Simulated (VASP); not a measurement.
# KNaH2 (alpha-NaFeO2 type (invented)) (R-3m) in VASP: notebook

The runs below take KNaH2 (alpha-NaFeO2 type (invented)) through single point, with PBEsol.

Program: VASP 6.6.1. These are calculated values, not measurements. Logs are shortened: lines on timing, memory, paths and dates and some standing lists are left out, and cuts for length are marked.

**1. The cell of the first run**

The structure is trigonal, space group R-3m (No. 166). The conventional cell has a = 3.530 Å, b = 3.530 Å, c = 17.682 Å, α = 90.00°, β = 90.00°, γ = 120.00°. Na (site symmetry -3m) has 6 H at 2.41 Å within 3.2 Å. K (site symmetry -3m) has 6 H at 2.63 Å within 3.5 Å. H (site symmetry 3m) has 3 Na at 2.41 Å and 3 K at 2.63 Å within 3.2 Å.

**2. Single point, PBEsol (volume scaled by 0.9, then relaxed in part)**

The input, INCAR:

```
SYSTEM = KNaH2
PREC = Accurate ; ENCUT = 520
EDIFF = 1E-6 ; ISMEAR = 0
SIGMA = 0.02 ; LREAL = .FALSE.
LASPH = .TRUE. ; NELM = 100
ALGO = Normal ; ISIF = 2
LWAVE = .FALSE. ; LCHARG = .FALSE.
GGA = PS ; NBANDS = 17
```

The input, KPOINTS:

```
Automatic mesh
0
G
  9 9 9
  0 0 0
```

The input, POSCAR:

```
KNaH2
1.0
    1.7648300332      1.0189252584      5.8939883543
   -1.7648300332      1.0189252584      5.8939883543
    0.0000000000     -2.0378500258      5.8939884392
Na K H
1 1 2
Direct
    1.0000000000      0.0000000000      0.0000000000
    0.5000000000      0.5000000000      0.5000000000
    0.2606533925      0.2606533925      0.2606533925
    0.7393466075      0.7393466075      0.7393466075
```

Potentials or basis: VASP PAW PBE potentials, release 64 (Na_pv, K_sv, H).

Command:

```sh
$ cat potpaw_PBE.64/Na_pv/POTCAR potpaw_PBE.64/K_sv/POTCAR potpaw_PBE.64/H/POTCAR > POTCAR
$ mpirun -np 1 vasp_std > vasp.out
```

OUTCAR:

```text
SYSTEM = KNaH2
   PREC = Accurate
   ENCUT = 520
   EDIFF = 1E-6
   ISMEAR = 0
   LREAL = .FALSE.
   LASPH = .TRUE.
   NELM = 100
   ISIF = 2
   GGA = PS

 ion  position               nearest neighbor table
   1  0.000  0.000  0.000-
   2  0.500  0.500  0.500-
   3  0.261  0.261  0.261-
   4  0.739  0.739  0.739-

  LATTYP: Found a trigonal (rhomboedric) cell.
 ALAT       =     6.2363396675
 COS(alpha) =     0.8398318186

  Lattice vectors:

 A1 = (   1.7648300332,   1.0189252584,   5.8939883543)
 A2 = (  -1.7648300332,   1.0189252584,   5.8939883543)
 A3 = (   0.0000000000,  -2.0378500258,   5.8939884392)

Analysis of symmetry for initial positions (statically):
=====================================================================
 Subroutine PRICEL returns:
 Original cell was already a primitive cell.

 Routine SETGRP: Setting up the symmetry group for a
 trigonal (rhombohedral) supercell.

 Subroutine GETGRP returns: Found 12 space group operations
 (whereof 12 operations were pure point group operations)
 out of a pool of 12 trial point group operations.

The static configuration has the point symmetry D_3d.

Analysis of symmetry for dynamics (positions and initial velocities):
=====================================================================
 Subroutine PRICEL returns:
 Original cell was already a primitive cell.

 Routine SETGRP: Setting up the symmetry group for a
 trigonal (rhombohedral) supercell.

 Subroutine GETGRP returns: Found 12 space group operations
 (whereof 12 operations were pure point group operations)
 out of a pool of 12 trial point group operations.

The dynamic configuration has the point symmetry D_3d.

 Subroutine INISYM returns: Found 12 space group operations
 (whereof 12 operations are pure point group operations),
 and found     1 'primitive' translations

----------------------------------------------------------------------------------------

                                     Primitive cell

  volume of cell :      63.5925

  direct lattice vectors                    reciprocal lattice vectors
     1.764830033  1.018925258  5.893988354     0.283313402  0.163571070  0.056554795
    -1.764830033  1.018925258  5.893988354    -0.283313402  0.163571070  0.056554795
     0.000000000 -2.037850026  5.893988439     0.000000000 -0.327142136  0.056554809

  length of vectors
     6.236339668  6.236339668  6.236339668     0.331994614  0.331994614  0.331994614

  position of ions in fractional coordinates (direct lattice)
     0.000000000  0.000000000  0.000000000
     0.500000000  0.500000000  0.500000000
     0.260653392  0.260653392  0.260653392
     0.739346608  0.739346608  0.739346608

  ion indices of the primitive-cell ions
   primitive index   ion index
                 1           1
                 2           2
                 3           3
                 4           4

----------------------------------------------------------------------------------------

 KPOINTS: Automatic mesh

Automatic generation of k-mesh.
 Grid dimensions read from file:
 generate k-points for:    9    9    9

 Generating k-lattice:

  Cartesian coordinates                     Fractional coordinates (reciprocal lattice)
     0.031479267  0.018174563  0.006283866     0.111111111 -0.000000000 -0.000000000
    -0.031479267  0.018174563  0.006283866    -0.000000000  0.111111111 -0.000000000
     0.000000000 -0.036349126  0.006283868     0.000000000  0.000000000  0.111111111

  Length of vectors
     0.036888290  0.036888290  0.036888290

  Shift w.r.t. Gamma in fractional coordinates (k-lattice)
     0.000000000  0.000000000  0.000000000

 Subroutine IBZKPT returns following result:
 ===========================================

 Found     85 irreducible k-points:

 Following reciprocal coordinates:
            Coordinates               Weight
  0.000000  0.000000  0.000000      1.000000
  0.111111 -0.000000 -0.000000      6.000000
  0.222222  0.000000  0.000000      6.000000
  0.333333 -0.000000  0.000000      6.000000
  0.444444  0.000000  0.000000      6.000000
  0.111111  0.111111 -0.000000      6.000000
[... 16 lines left out ...]
 -0.333333  0.333333  0.000000      6.000000
  0.444444  0.444444  0.000000      6.000000
 [... further k-points ...]
   k-points           NKPTS =     85   k-points in BZ     NKDIM =     85   number of bands    NBANDS=     17
   number of dos      NEDOS =    301   number of ions     NIONS =      4
   total plane-waves  NPLWV = 110592
   dimension x,y,z NGX =    48 NGY =   48 NGZ =   48
   dimension x,y,z NGXF=    96 NGYF=   96 NGZF=   96
   ions per type =               1   1   2
   NGX,Y,Z   is equivalent  to a cutoff of  12.80, 12.80, 12.80 a.u.
   NGXF,Y,Z  is equivalent  to a cutoff of  25.59, 25.59, 25.59 a.u.
 SYSTEM =  KNaH2
   PREC   = accura    normal or accurate (medium, high low for compatibility)
   ISTART =      0    job   : 0-new  1-cont  2-samecut
   ICHARG =      2    charge: 1-file 2-atom 10-const
   ISPIN  =      1    spin polarized calculation?
   LNONCOLLINEAR =      F non collinear calculations
   LSORBIT =      F    spin-orbit coupling
   LASPH  =      T    aspherical Exc in radial PAW
   ENCUT  =  520.0 eV  38.22 Ry    6.18 a.u.  11.60 11.60 11.60*2*pi/ulx,y,z
   NELM   =    100;   NELMIN=  2; NELMDL= -5     # of ELM steps
   EDIFF  = 0.1E-05   stopping-criterion for ELM
   LREAL  =      F    real-space projection
   EDIFFG = 0.1E-04   stopping-criterion for IOM
   NSW    =      0    number of steps for IOM
   IBRION =     -1    ionic relax: 0-MD 1-quasi-New 2-CG
   NFREE  =      0    steps in history (QN), initial steepest desc. (CG)
   ISIF   =      2    stress and relaxation
   ISYM   =      2    0-nonsym 1-usesym 2-fastsym
   POTIM  = 0.5000    time-step for ionic-motion
   TEBEG  =    0.0;   TEEND  =   0.0 temperature during run
   PSTRESS=    0.0 pullay stress
   NELECT =      18.0000    total number of electrons
   NUPDOWN=      -1.0000    fix difference up-down
   EMIN   =  10.00;   EMAX   =-10.00  energy-range for DOS
   EFERMI =   0.00;   METHOD = LEGACY
   ISMEAR =     0;   SIGMA  =   0.02  broadening in eV -4-tet -1-fermi 0-gaus
   EFERMI_NEDOS =   21; number of points for ismear=-14 and -15
   IALGO  =     38    algorithm
   IMIX   =      4    mixing-type and parameters
     AMIX     =   0.40;   BMIX     =  1.00
     AMIX_MAG =   1.60;   BMIX_MAG =  1.00
  volume/ion in A,a.u.               =      15.90       107.29
  Fermi-wavevector in a.u.,A,eV,Ry     =   1.074889  2.031246 15.719997  1.155387
  Thomas-Fermi vector in A             =   2.210730
   LORBIT       =      0    0 simple, 1 ext, 2 COOP (PROOUT), +10 PAW based schemes
   GGA     = PS    functional components
   LHFCALC =     F    Hartree Fock is set to
   AEXX    =    0.0000 exact exchange contribution
   IVDW    =     0    specifies the selected vdW correction
   LEPSILON=     F    determine dielectric tensor
   LRPA    =     F    only Hartree local field effects (RPA)
 non-spin polarized calculation
 Gauss-broadening in eV      SIGMA  =   0.02
  energy-cutoff  :      520.00
  volume of cell :       63.59
 maximum number of plane-waves:      1738
   NGX = 23   NGY = 23   NGZ = 23

 number of electron      18.0000002 magnetization

 Free energy of the ion-electron system (eV)
  ---------------------------------------------------
  ext. energy  EPLUGINS =         0.00000000
  ---------------------------------------------------
  free energy    TOTEN  =        -9.73747955 eV

  energy without entropy =       -9.73747955  energy(sigma->0) =       -9.73747955

 E-fermi :  -0.8196     XC(G=0):  -8.1218

 val. band max:       -0.9029465864   @ k =  -0.4444   0.1111   0.1111
 cond. band min:       2.4104152817   @ k =   0.0000   0.0000   0.0000
 fundamental gap:      3.3133618681
 Fermi energy:        -0.8196241431

 k-point     1 :       0.0000    0.0000    0.0000
  band No.  band energies     occupation
      1     -29.8485      2.00000
      2     -22.8467      2.00000
      3     -22.7675      2.00000
      4     -22.7675      2.00000
      5     -13.4448      2.00000
      6     -13.1092      2.00000
[... 9 lines left out ...]
     16       9.1555      0.00000
     17       9.3435      0.00000

 k-point     2 :       0.1111   -0.0000   -0.0000
  band No.  band energies     occupation
      1     -29.8370      2.00000
      2     -22.8455      2.00000
      3     -22.7738      2.00000
      4     -22.7689      2.00000
      5     -13.4255      2.00000
      6     -13.2042      2.00000
[... 9 lines left out ...]
     16       8.9927      0.00000
     17       9.4792      0.00000

 k-point     3 :       0.2222    0.0000    0.0000
  band No.  band energies     occupation
      1     -29.8078      2.00000
      2     -22.8426      2.00000
      3     -22.7897      2.00000
      4     -22.7725      2.00000
      5     -13.4355      2.00000
      6     -13.3759      2.00000
[... 9 lines left out ...]
     16       9.0085      0.00000
     17       9.5533      0.00000

 k-point     4 :       0.3333   -0.0000    0.0000
  band No.  band energies     occupation
      1     -29.7742      2.00000
      2     -22.8392      2.00000
      3     -22.8076      2.00000
      4     -22.7767      2.00000
      5     -13.6839      2.00000
      6     -13.3188      2.00000
[... 9 lines left out ...]
     16       9.0369      0.00000
     17      10.3430      0.00000
[... 343 lines left out ...]
      1     -29.7424      2.00000
      2     -22.8363      2.00000
      3     -22.8126      2.00000
      4     -22.7925      2.00000
      5     -13.7425      2.00000
      6     -13.4590      2.00000
[... 9 lines left out ...]
     16       9.3210      0.00000
     17      10.7354      0.00000

 k-point    23 :      -0.3333    0.3333    0.0000
  band No.  band energies     occupation
      1     -29.7365      2.00000
      2     -22.8357      2.00000
      3     -22.8045      2.00000
      4     -22.8044      2.00000
      5     -13.6292      2.00000
      6     -13.6283      2.00000
[... 9 lines left out ...]
     16       9.5633      0.00000
     17      10.1927      0.00000

 k-point    24 :       0.4444    0.4444    0.0000
  band No.  band energies     occupation
      1     -29.7521      2.00000
      2     -22.8373      2.00000
      3     -22.8195      2.00000
      4     -22.7794      2.00000
      5     -13.8374      2.00000
      6     -13.2813      2.00000
[... 9 lines left out ...]
     16       9.6441      0.00000
     17       9.6447      0.00000

 [... further k-points ...]
[... 5 lines left out ...]
  --------------------------------------------------------------------------------------
  -------------------------------------------------------------------------------------
  Total        0.9151346      0.9151346      0.9222152      0.0000000      0.0000000      0.0000000
  in kB       23.0563143     23.0563143     23.2347074      0.0000000      0.0000000      0.0000000
  external PRESSURE =      23.1157786 kB  Pullay stress =       0.0000000 kB

 VOLUME and BASIS-vectors are now :
 -----------------------------------------------------------------------------
  energy-cutoff  :      520.00
  volume of cell :       63.59
      direct lattice vectors                 reciprocal lattice vectors
     1.764830033  1.018925258  5.893988354     0.283313402  0.163571070  0.056554795
    -1.764830033  1.018925258  5.893988354    -0.283313402  0.163571070  0.056554795
     0.000000000 -2.037850026  5.893988439     0.000000000 -0.327142136  0.056554809

 POSITION                                       TOTAL-FORCE (eV/Angst)
 -----------------------------------------------------------------------------------
      0.00000      0.00000      0.00000         0.000000     -0.000000      0.000000
      0.00000      0.00000      8.84098         0.000000     -0.000000     -0.000000
      0.00000      0.00000      4.60886         0.000000      0.000000      0.003093
      0.00000      0.00000     13.07310         0.000000     -0.000000     -0.003093
 -----------------------------------------------------------------------------------
    total drift:                                0.000000      0.000000     -0.000000

  FREE ENERGIE OF THE ION-ELECTRON SYSTEM (eV)
  ---------------------------------------------------
  free  energy   TOTEN  =        -9.7374795493 eV

  energy  without entropy=       -9.7374795493  energy(sigma->0) =       -9.73747955
```

It took 1.7 min on 1 thread of Intel Xeon 6975P-C (Granite Rapids), shared host; peak memory 0.37 GiB.

What came out:

```
Free energy            : -9.7375 eV
Pressure               : 2.3 GPa
Largest force          : 0.003 eV/Å
Band gap on the k mesh : 3.31 eV, indirect (least direct gap 3.59 eV)
```

Forces in eV/Å, atoms in the order of the input:
```
Na   0.000  0.000  0.000
K    0.000  0.000  0.000
H    0.000  0.000  0.003
H    0.000  0.000 -0.003
```

Levels at points of the mesh, in eV from the valence-band top:
```tsv
k point	band 6	band 7	band 8	band 9	band 10	band 11	band 12	band 13
(0.00, 0.00, 0.00)	-12.21	-12.21	-3.11	-0.32	3.31	7.85	7.85	9.58
```

Caveat: the PAW data sets were made with another functional, which shifts forces and pressure a little. A k mesh can miss the band edges.

[end of part 1 of 2]
